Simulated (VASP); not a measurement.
# SnGeTe3 (R-3) in VASP: single point with r2SCAN

Aim: the single point of SnGeTe3 with r2SCAN.

Program: VASP 6.6.1. These are calculated values, not measurements. Logs are shortened: lines on timing, memory, paths and dates and some standing lists are left out, and cuts for length are marked.

## Step 1: The structure

The structure is trigonal, space group R-3 (No. 148). The conventional cell has a = 7.235 Å, b = 7.235 Å, c = 22.085 Å, α = 90.00°, β = 90.00°, γ = 120.00°. Sn (site symmetry 3) is surrounded by 6 Te at 3.12 Å. Around Ge (site symmetry 3) lie 1 Ge at 2.47 Å and 3 Te at 2.62 Å. Te (site symmetry 1) is surrounded by 1 Ge at 2.62 Å.

The cell was built by a generator and needn't be a form met in nature.

## Step 2: Single point, r2SCAN

The input, INCAR:

```
  PREC = Accurate
  ENCUT = 520
  EDIFF = 1E-6
  ISMEAR = 0
  SIGMA = 0.1
  LREAL = False
  LASPH = True
  NELM = 150
  ALGO = Normal
  ISIF = 2
  LWAVE = False
  LCHARG = False
  METAGGA = R2SCAN
  LMIXTAU = True
  KPAR = 8
```

The input, KPOINTS:

```
Automatic mesh
0
Gamma
  6 6 6
```

The input, POSCAR:

```
SnGeTe3
1.0
    3.6175710000      2.0886060000      7.3616600000
   -3.6175710000      2.0886060000      7.3616600000
    0.0000000000     -4.1772110000      7.3616600000
Sn Ge Te
2 2 6
Direct
    0.6663460000      0.6663460000      0.6663460000
    0.3336540000      0.3336540000      0.3336540000
    0.9440790000      0.9440790000      0.9440790000
    0.0559210000      0.0559210000      0.0559210000
    0.5628710000      0.2527260000      0.9084980000
    0.2527260000      0.9084980000      0.5628710000
    0.4371290000      0.7472740000      0.0915020000
    0.7472740000      0.0915020000      0.4371290000
    0.9084980000      0.5628710000      0.2527260000
    0.0915020000      0.4371290000      0.7472740000
```

Potentials or basis: VASP PAW PBE potentials, release 64 (Sn_d, Ge_d, Te).

Started as:

```
cat potpaw_PBE.64/Sn_d/POTCAR potpaw_PBE.64/Ge_d/POTCAR potpaw_PBE.64/Te/POTCAR > POTCAR
mpirun -np 8 vasp_std > vasp.out
```

OUTCAR:

```text
PREC = Accurate
   ENCUT = 520
   EDIFF = 1E-6
   ISMEAR = 0
   LREAL = False
   LASPH = True
   NELM = 150
   ISIF = 2
   METAGGA = R2SCAN

 ion  position               nearest neighbor table
   1  0.666  0.666  0.666-   9 3.12   6 3.12   5 3.12   7 3.12  10 3.12   8 3.12
   2  0.334  0.334  0.334-  10 3.12   8 3.12   7 3.12   5 3.12   9 3.12   6 3.12
   3  0.944  0.944  0.944-   4 2.47   5 2.62   6 2.62   9 2.62
   4  0.056  0.056  0.056-   3 2.47   7 2.62   8 2.62  10 2.62
   5  0.563  0.253  0.908-   3 2.62   1 3.12   2 3.12
   6  0.253  0.908  0.563-   3 2.62   1 3.12   2 3.12
   7  0.437  0.747  0.092-   4 2.62   2 3.12   1 3.12
   8  0.747  0.092  0.437-   4 2.62   2 3.12   1 3.12
   9  0.908  0.563  0.253-   3 2.62   1 3.12   2 3.12
  10  0.092  0.437  0.747-   4 2.62   2 3.12   1 3.12

  LATTYP: Found a trigonal (rhomboedric) cell.
 ALAT       =     8.4642266581
 COS(alpha) =     0.6346664247

  Lattice vectors:

 A1 = (   3.6175710000,   2.0886060000,   7.3616600000)
 A2 = (  -3.6175710000,   2.0886060000,   7.3616600000)
 A3 = (   0.0000000000,  -4.1772110000,   7.3616600000)

Analysis of symmetry for initial positions (statically):
=====================================================================
 Subroutine PRICEL returns:
 Original cell was already a primitive cell.

 Routine SETGRP: Setting up the symmetry group for a
 trigonal (rhombohedral) supercell.

 Subroutine GETGRP returns: Found  6 space group operations
 (whereof  6 operations were pure point group operations)
 out of a pool of 12 trial point group operations.

The static configuration has the point symmetry S_6 .

Analysis of symmetry for dynamics (positions and initial velocities):
=====================================================================
 Subroutine PRICEL returns:
 Original cell was already a primitive cell.

 Routine SETGRP: Setting up the symmetry group for a
 trigonal (rhombohedral) supercell.

 Subroutine GETGRP returns: Found  6 space group operations
 (whereof  6 operations were pure point group operations)
 out of a pool of 12 trial point group operations.

The dynamic configuration has the point symmetry S_6 .

 Subroutine INISYM returns: Found  6 space group operations
 (whereof  6 operations are pure point group operations),
 and found     1 'primitive' translations

----------------------------------------------------------------------------------------

                                     Primitive cell

  volume of cell :     333.7341

[... 114 lines left out ...]
   PSTRESS=    0.0 pullay stress
   NELECT =      92.0000    total number of electrons
   NUPDOWN=      -1.0000    fix difference up-down
   EMIN   =  10.00;   EMAX   =-10.00  energy-range for DOS
   EFERMI =   0.00;   METHOD = LEGACY
   ISMEAR =     0;   SIGMA  =   0.10  broadening in eV -4-tet -1-fermi 0-gaus
   EFERMI_NEDOS =   21; number of points for ismear=-14 and -15
   IALGO  =     38    algorithm
   IMIX   =      4    mixing-type and parameters
     AMIX     =   0.40;   BMIX     =  1.00
     AMIX_MAG =   1.60;   BMIX_MAG =  1.00
  volume/ion in A,a.u.               =      33.37       225.21
  Fermi-wavevector in a.u.,A,eV,Ry     =   1.065460  2.013428 15.445410  1.135206
  Thomas-Fermi vector in A             =   2.201013
   LORBIT       =      0    0 simple, 1 ext, 2 COOP (PROOUT), +10 PAW based schemes
   METAGGA = R2SCAN    functional components
   LHFCALC =     F    Hartree Fock is set to
   AEXX    =    0.0000 exact exchange contribution
   IVDW    =     0    specifies the selected vdW correction
   LEPSILON=     F    determine dielectric tensor
   LRPA    =     F    only Hartree local field effects (RPA)
 non-spin polarized calculation
 Gauss-broadening in eV      SIGMA  =   0.10
  energy-cutoff  :      520.00
  volume of cell :      333.73
 maximum number of plane-waves:      9069
   NGX = 31   NGY = 31   NGZ = 31

 number of electron      91.9999991 magnetization

 Free energy of the ion-electron system (eV)
  ---------------------------------------------------
  ext. energy  EPLUGINS =         0.00000000
  ---------------------------------------------------
  free energy    TOTEN  =      -231.31038680 eV

  energy without entropy =     -231.29354350  energy(sigma->0) =     -231.30196515

 E-fermi :   4.7819     XC(G=0):  -9.4485

 val. band max:        4.7699003444   @ k =   0.3333  -0.1667  -0.3333
 cond. band min:       4.8252285276   @ k =  -0.1667   0.5000   0.1667
 fundamental gap:      0.0553281832
 Fermi energy:         4.7819258728

 k-point     1 :       0.0000    0.0000    0.0000
  band No.  band energies     occupation
      1     -21.0699      2.00000
      2     -20.9914      2.00000
      3     -20.9914      2.00000
      4     -20.9730      2.00000
      5     -20.9730      2.00000
      6     -20.9567      2.00000
[... 1381 lines left out ...]
     54       8.2235      0.00000
     55       8.3954      0.00000

 [... further k-points ...]

------------------------ aborting loop because EDIFF is reached ----------------------------------------

  FORCE on cell =-STRESS in cart. coord.  units (eV):
  Direction    XX          YY          ZZ          XY          YZ          ZX
  --------------------------------------------------------------------------------------
  -------------------------------------------------------------------------------------
  Total       -2.4386589     -2.4386591     -2.1669751     -0.0000004     -0.0000001      0.0000000
  in kB      -11.7074180    -11.7074188    -10.4031290     -0.0000017     -0.0000005      0.0000000
  external PRESSURE =     -11.2726553 kB  Pullay stress =       0.0000000 kB

 VOLUME and BASIS-vectors are now :
 -----------------------------------------------------------------------------
  energy-cutoff  :      520.00
  volume of cell :      333.73
      direct lattice vectors                 reciprocal lattice vectors
     3.617571000  2.088606000  7.361660000     0.138214288  0.079798053  0.045279639
    -3.617571000  2.088606000  7.361660000    -0.138214288  0.079798053  0.045279639
     0.000000000 -4.177211000  7.361660000     0.000000000 -0.159596107  0.045279650

 POSITION                                       TOTAL-FORCE (eV/Angst)
 -----------------------------------------------------------------------------------
      0.00000      0.00000     14.71624        -0.000000      0.000000      0.008876
      0.00000      0.00000      7.36874        -0.000000     -0.000000     -0.008876
      0.00000      0.00000     20.84997        -0.000000      0.000000      0.031021
      0.00000      0.00000      1.23501        -0.000000     -0.000000     -0.031021
      1.12197     -2.09153     12.69220         0.164032     -0.001977      0.183388
     -2.37230      0.07411     12.69220        -0.083728     -0.141067      0.183388
     -1.12197      2.09153      9.39278        -0.164032      0.001977     -0.183388
      2.37230     -0.07411      9.39278         0.083728      0.141067     -0.183388
      1.25033      2.01742     12.69220        -0.080304      0.143045      0.183388
     -1.25033     -2.01742      9.39278         0.080304     -0.143045     -0.183388
 -----------------------------------------------------------------------------------
    total drift:                               -0.000000      0.000000     -0.000000

  FREE ENERGIE OF THE ION-ELECTRON SYSTEM (eV)
  ---------------------------------------------------
  free  energy   TOTEN  =      -231.3103867967 eV

  energy  without entropy=     -231.2935435020  energy(sigma->0) =     -231.30196515
```

OSZICAR:

```text
N       E                     dE             d eps       ncg     rms          rms(c)
DAV:   1     0.751618755416E+03    0.75162E+03   -0.41091E+04  5410   0.239E+03
DAV:   2    -0.570507506674E+02   -0.80867E+03   -0.78333E+03  4504   0.740E+02
DAV:   3    -0.230480002448E+03   -0.17343E+03   -0.16878E+03  5067   0.217E+02
[... 12 lines left out ...]
DAV:  16    -0.231309907758E+03   -0.66094E-03   -0.24079E-04  4995   0.827E-02    0.356E-02
DAV:  17    -0.231310364444E+03   -0.45669E-03   -0.21368E-04  4764   0.809E-02    0.220E-02
DAV:  18    -0.231310380433E+03   -0.15988E-04   -0.38600E-05  4835   0.301E-02    0.461E-03
DAV:  19    -0.231310386439E+03   -0.60059E-05   -0.97272E-06  4187   0.168E-02    0.162E-03
DAV:  20    -0.231310386797E+03   -0.35810E-06   -0.27211E-06  4171   0.914E-03
   1 F= -.23131039E+03 E0= -.23130197E+03  d E =-.168433E-01
```

stdout:

```text
POSCAR found type information on POSCAR SnGeTe
 POSCAR found :  3 types and      10 ions
 scaLAPACK will be used
 -----------------------------------------------------------------------------
|                                                                             |
|           W    W    AA    RRRRR   N    N  II  N    N   GGGG   !!!           |
|           W    W   A  A   R    R  NN   N  II  NN   N  G    G  !!!           |
[... 21 lines left out ...]
 -----------------------------------------------------------------------------

 LDA part: xc-table for (None), standard interpolation
 POSCAR, INCAR and KPOINTS ok, starting setup
 FFT: planning ... GRIDC
 FFT: planning ... GRID_SOFT
 FFT: planning ... GRID
 WAVECAR not read
 entering main loop
```

Run time: 9 min. Hardware: 8 MPI ranks of AMD EPYC 9R45 (Zen 5), shared host; peak memory 1 GiB.

What came out:

- Free energy: -231.3104 eV
- Pressure: -1.1 GPa
- Largest force: 0.246 eV/Å
- Band gap on the k mesh: none (metal or under the smearing width)

Forces on the atoms (eV/Å):
```
Sn   0.000  0.000  0.009
Sn   0.000  0.000 -0.009
Ge   0.000  0.000  0.031
Ge   0.000  0.000 -0.031
Te   0.164 -0.002  0.183
Te  -0.084 -0.141  0.183
Te  -0.164  0.002 -0.183
Te   0.084  0.141 -0.183
Te  -0.080  0.143  0.183
Te   0.080 -0.143 -0.183
```

Caveat: the PAW data sets were made with another functional, which shifts forces and pressure a little. The run has no spin-orbit coupling, so splittings on Te are missing.
